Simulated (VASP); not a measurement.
Calculation: PBE GGA, VASP's PBE PAW potentials (set 64) (plane waves; VASP).

The input files of a VASP run:

**POSCAR**
```
In32P31
1
   11.9995217336    -0.0000000000    -0.0000000000
   -0.0000000000    11.9995217336     0.0000000000
    0.0000000000     0.0000000000    11.9995217336
In P
32 31
Direct
  0.4993700789   0.0006631198   0.0013955904
  0.7501040923   0.2488342441   0.0002747647
  0.7487458205   0.0016236890   0.2504383344
  0.0003034437   0.9994193375   0.9997340104
  0.2493181699   0.2502896694   0.9998309627
  0.5009541921   0.4997174344   0.0008599141
  0.7487593712   0.7493393342   0.0013299842
  0.2519531867   0.0016584490   0.2499547511
  0.5123125456   0.2681364391   0.2578147126
  0.7396162978   0.4809357820   0.2594072421
  0.5001151544   0.0019596188   0.4977112792
  0.7395492633   0.2677246395   0.4944647244
  0.7497863393   0.0011825647   0.7480312062
  0.9996736877   0.5007139941   0.0007141528
  0.2511457025   0.7493259143   0.0014045175
  0.9990963180   0.2501163733   0.2502053988
  0.2522046887   0.4993384073   0.2517350426
  0.5016926843   0.7468809445   0.2524576611
  0.9972623891   0.0016073379   0.4992460215
  0.2509431200   0.2489270939   0.4984790670
  0.5134367901   0.4811887040   0.4963646617
  0.7506593478   0.7486196625   0.4991284917
  0.2499807074   0.0000459359   0.7491807050
  0.4995130548   0.2499427712   0.7501312683
  0.7492061912   0.5006181840   0.7504075683
  0.9979403959   0.7486641516   0.2492722916
  0.9988744212   0.5008875796   0.4981280106
  0.2520515852   0.7485430738   0.4981090467
  0.9993584319   0.2492261568   0.7491176314
  0.2501368164   0.5013606045   0.7492384567
  0.4988263231   0.7496988984   0.7484009865
  0.0005458314   0.7493309426   0.7500648674
  0.6238089839   0.1269843764   0.1263177503
  0.8757676725   0.3731119474   0.1234017778
  0.8695115986   0.1303146912   0.3765002908
  0.1247559560   0.1251865341   0.1251203488
  0.3738785607   0.3762994637   0.1235059491
  0.6265744321   0.6214464814   0.1282457457
  0.8739108726   0.8759821886   0.1253024746
  0.3788497870   0.1291281216   0.3723093381
  0.8712424210   0.6215406201   0.3726298649
  0.6250983970   0.1279341353   0.6224388245
  0.8762856187   0.3778508498   0.6263721665
  0.8749334064   0.1243434935   0.8743376086
  0.1256894013   0.6242282131   0.1263086904
  0.3767279190   0.8736300268   0.1271207621
  0.1251193466   0.3745644792   0.3752348261
  0.3811897000   0.6185119820   0.3786748145
  0.6255928222   0.8748730307   0.3754551351
  0.1247854422   0.1246247424   0.6239843941
  0.3731484422   0.3727289094   0.6263729710
  0.6249369297   0.6236394278   0.6237623502
  0.8747094725   0.8739891011   0.6244154679
  0.3743584251   0.1248599538   0.8754870788
  0.6251974052   0.3745185500   0.8753236239
  0.8744103353   0.6256441722   0.8758876082
  0.1244982595   0.8752611409   0.3740702637
  0.1251798986   0.6252335614   0.6233037803
  0.3753757300   0.8759278432   0.6228346420
  0.1243475555   0.3755622905   0.8741167274
  0.3759875932   0.6246490154   0.8752724682
  0.6243775969   0.8754795343   0.8743353176
  0.1261685761   0.8739730715   0.8752556146
```

KPOINTS:
```
Automatic mesh
0
Gamma
1 1 1
0 0 0
```

**INCAR**
```
! general
SYSTEM  = In32P31
PREC    = Normal
ENCUT   = 400   ! plane-wave cut-off (eV)
LREAL   = Auto
LASPH   = .True.
ISYM    = 0
NELECT  = 253.0

! electronic loop
EDIFF   = 1E-5   ! SCF stop (eV)
NELM    = 100
NELMIN  = 4
ALGO    = Fast   ! Davidson, then RMM-DIIS
LMAXMIX = 4   ! l cut-off of mixed one-centre charges

! smearing
ISMEAR  = 0
SIGMA   = 0.05

! functional
GGA     = PE   ! PBE

! spin
ISPIN   = 2
MAGMOM  = 63*0.0476
NUPDOWN = 3

! ions
IBRION  = 2   ! conjugate gradients
NSW     = 120   ! most ionic steps
ISIF    = 2   ! forces and stress, cell fixed
EDIFFG  = -0.03

! output
LWAVE   = .False.
LCHARG  = .False.
LORBIT  = 10
```

POTCAR, in this order: In P (PBE.64 set). Program: vasp_gam.

The cell is charged, with a uniform compensating background. NUPDOWN holds the total moment at 3 μB, a high-spin state that need not be the ground state. The supercell is sampled at Γ alone, which is coarse: total energies, pressure and levels can be off, energies of defects by several tenths of an eV.

### Question
Predict the energy per atom (σ→0) after relaxation in this spin state.

### Answer

The energy per atom (σ→0) is -3.938 eV/atom.

### OSZICAR
```
...
  12 F= -.24811832E+03 E0= -.24811825E+03  d E =-.235204E-02  mag=     3.0000
       N       E                     dE             d eps       ncg     rms          rms(c)
DAV:   1    -0.248118989439E+03   -0.66942E-03   -0.48493E-02   696   0.382E-01    0.130E-01
RMM:   2    -0.248119270483E+03   -0.28104E-03   -0.34183E-03   640   0.121E-01    0.292E-02
RMM:   3    -0.248119338590E+03   -0.68107E-04   -0.72468E-04   677   0.575E-02    0.290E-02
RMM:   4    -0.248119340531E+03   -0.19409E-05   -0.10435E-04   633   0.242E-02    0.224E-02
RMM:   5    -0.248119336827E+03    0.37034E-05   -0.52609E-05   558   0.137E-02
  13 F= -.24811934E+03 E0= -.24811928E+03  d E =-.101498E-02  mag=     3.0000
```

The cell is a supercell with a defect, built from InP (zinc blende): vac_P, charge -2.
